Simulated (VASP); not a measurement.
All values below come from PBE GGA, VASP's PBE PAW potentials (set 64) (plane waves; VASP 6.6.1).

VASP ran on this input.

**KPOINTS**
```
Automatic mesh
0
Gamma
1 1 1
0 0 0
```

**INCAR**
```
SYSTEM = Cl2
PREC = Normal
ENCUT = 450
EDIFF = 1E-5
NELM = 100
ALGO = Normal
LREAL = Auto
LASPH = .TRUE.
ISMEAR = 0
SIGMA = 0.05
GGA = PE
LWAVE = .TRUE.
LCHARG = .FALSE.
NELMIN = 4
SYMPREC = 1E-4
IBRION = 2
ISIF = 2
NSW = 70
EDIFFG = -0.03
```

POSCAR:
```
Cl2
1
   12.0000000000     0.0000000000     0.0000000000
    0.0000000000    12.5000000000     0.0000000000
    0.0000000000     0.0000000000    13.0000000000
Cl
2
Direct
  0.5000000000   0.5000000000   0.5775030000
  0.5000000000   0.5000000000   0.4224970000
```

POTCAR, in this order: Cl (PBE.64 set). Program: vasp_gam.

The run wrote:

OSZICAR:
```
       N       E                     dE             d eps       ncg     rms          rms(c)
DAV:   1     0.161050925700E+03    0.16105E+03   -0.27327E+03    22   0.646E+02
DAV:   2     0.575915805980E+02   -0.10346E+03   -0.10054E+03    44   0.830E+01
DAV:   3     0.569123999264E-01   -0.57535E+02   -0.57475E+02    36   0.968E+01
DAV:   4    -0.386979277595E+01   -0.39267E+01   -0.39264E+01    44   0.323E+01
DAV:   5    -0.387914680928E+01   -0.93540E-02   -0.93536E-02    36   0.156E+00    0.104E+01
DAV:   6    -0.367191631076E+01    0.20723E+00   -0.14267E-01    36   0.282E+00    0.687E+00
DAV:   7    -0.359446489619E+01    0.77451E-01   -0.31315E-01    28   0.415E+00    0.747E-01
DAV:   8    -0.358942389263E+01    0.50410E-02   -0.31279E-02    28   0.145E+00    0.322E-01
DAV:   9    -0.359012558741E+01   -0.70169E-03   -0.91678E-04    36   0.222E-01    0.682E-02
DAV:  10    -0.359120268260E+01   -0.10771E-02   -0.15905E-04    36   0.938E-02    0.643E-02
DAV:  11    -0.359174137027E+01   -0.53869E-03   -0.67543E-05    36   0.469E-02    0.166E-02
DAV:  12    -0.359276312055E+01   -0.10218E-02   -0.13267E-04    33   0.591E-02    0.158E-02
DAV:  13    -0.359336840286E+01   -0.60528E-03   -0.79485E-05    33   0.450E-02    0.996E-03
DAV:  14    -0.359364805814E+01   -0.27966E-03   -0.15096E-05    33   0.209E-02    0.712E-03
DAV:  15    -0.359374021953E+01   -0.92161E-04   -0.43805E-06    25   0.124E-02    0.165E-03
DAV:  16    -0.359380935571E+01   -0.69136E-04   -0.32118E-06    33   0.976E-03    0.395E-03
DAV:  17    -0.359383083543E+01   -0.21480E-04   -0.65505E-07    22   0.406E-03    0.141E-03
DAV:  18    -0.359383983057E+01   -0.89951E-05   -0.23359E-07    14   0.304E-03
   1 F= -.35938398E+01 E0= -.35938398E+01  d E =-.359384E+01
       N       E                     dE             d eps       ncg     rms          rms(c)
DAV:   1    -0.359087190103E+01    0.29589E-02   -0.15356E+00    22   0.741E+00    0.191E+00
DAV:   2    -0.359581410682E+01   -0.49422E-02   -0.50803E-02    22   0.194E+00    0.354E-01
DAV:   3    -0.359552674750E+01    0.28736E-03   -0.11816E-03    22   0.260E-01    0.242E-01
DAV:   4    -0.359553570382E+01   -0.89563E-05   -0.86540E-04    25   0.194E-01    0.410E-02
DAV:   5    -0.359551015739E+01    0.25546E-04   -0.78811E-04    25   0.167E-01    0.900E-02
DAV:   6    -0.359549596486E+01    0.14193E-04   -0.11134E-04    22   0.721E-02    0.150E-02
DAV:   7    -0.359550391136E+01   -0.79465E-05   -0.60423E-06    25   0.192E-02
   2 F= -.35955039E+01 E0= -.35955039E+01  d E =-.166408E-02
       N       E                     dE             d eps       ncg     rms          rms(c)
DAV:   1    -0.359711570584E+01   -0.16197E-02   -0.28670E-01    22   0.322E+00    0.806E-01
DAV:   2    -0.359800675533E+01   -0.89105E-03   -0.93152E-03    22   0.833E-01    0.167E-01
DAV:   3    -0.359796261051E+01    0.44145E-04   -0.22802E-04    22   0.113E-01    0.110E-01
DAV:   4    -0.359797620922E+01   -0.13599E-04   -0.13993E-04    22   0.790E-02    0.166E-02
DAV:   5    -0.359797362724E+01    0.25820E-05   -0.11234E-04    25   0.632E-02    0.372E-02
DAV:   6    -0.359797153647E+01    0.20908E-05   -0.11422E-05    17   0.253E-02
   3 F= -.35979715E+01 E0= -.35979715E+01  d E =-.413171E-02
```

OUTCAR:
```
------------------------ aborting loop because EDIFF is reached ----------------------------------------
  FORCE on cell =-STRESS in cart. coord.  units (eV):
  Direction    XX          YY          ZZ          XY          YZ          ZX
  --------------------------------------------------------------------------------------
  Total       -0.0349406     -0.0482587     -0.0353154      0.0000000      0.0000000      0.0000000
  in kB       -0.0287083     -0.0396508     -0.0290161      0.0000000      0.0000000      0.0000000
  external PRESSURE =      -0.0324584 kB  Pullay stress =       0.0000000 kB
  volume of cell :     1950.00
      direct lattice vectors                 reciprocal lattice vectors
    12.000000000  0.000000000  0.000000000     0.083333333  0.000000000  0.000000000
     0.000000000 12.500000000  0.000000000     0.000000000  0.080000000  0.000000000
     0.000000000  0.000000000 13.000000000     0.000000000  0.000000000  0.076923077
 POSITION                                       TOTAL-FORCE (eV/Angst)
 -----------------------------------------------------------------------------------
      6.00000      6.25000      7.49696         0.000000     -0.000000      0.001180
      6.00000      6.25000      5.50304         0.000000      0.000000     -0.001180
 -----------------------------------------------------------------------------------
    total drift:                                0.000000     -0.000000     -0.000000
  FREE ENERGIE OF THE ION-ELECTRON SYSTEM (eV)
  ---------------------------------------------------
  free  energy   TOTEN  =        -3.5979715365 eV

  energy  without entropy=       -3.5979715365  energy(sigma->0) =       -3.59797154

 reached required accuracy - stopping structural energy minimisation
```
(Selected blocks of OUTCAR.)

CONTCAR:
```
Cl2
   1.00000000000000
    12.0000000000000000    0.0000000000000000    0.0000000000000000
     0.0000000000000000   12.5000000000000000    0.0000000000000000
     0.0000000000000000    0.0000000000000000   13.0000000000000000
  Cl
     2
Direct
     0.5000000000000000    0.5000000000000000    0.5766895898840705
     0.5000000000000000    0.5000000000000000    0.4233104101159296
```

File OUTCAR:
```
 val. band max:       -7.1130214106   @ k =   0.0000   0.0000   0.0000

 cond. band min:      -4.0570066839   @ k =   0.0000   0.0000   0.0000


 Fermi energy:        -6.8384687225

 k-point     1 :       0.0000    0.0000    0.0000
  band No.  band energies     occupation
      1     -23.3500      2.00000
      2     -19.1057      2.00000
      3     -11.7832      2.00000
      4      -9.7736      2.00000
      5      -9.7736      2.00000
      6      -7.1130      2.00000
      7      -7.1130      2.00000
      8      -4.0570      0.00000
      9      -0.3280      0.00000
     10       0.5977      0.00000
     11       0.6682      0.00000
```

The cell is a molecule in a box.
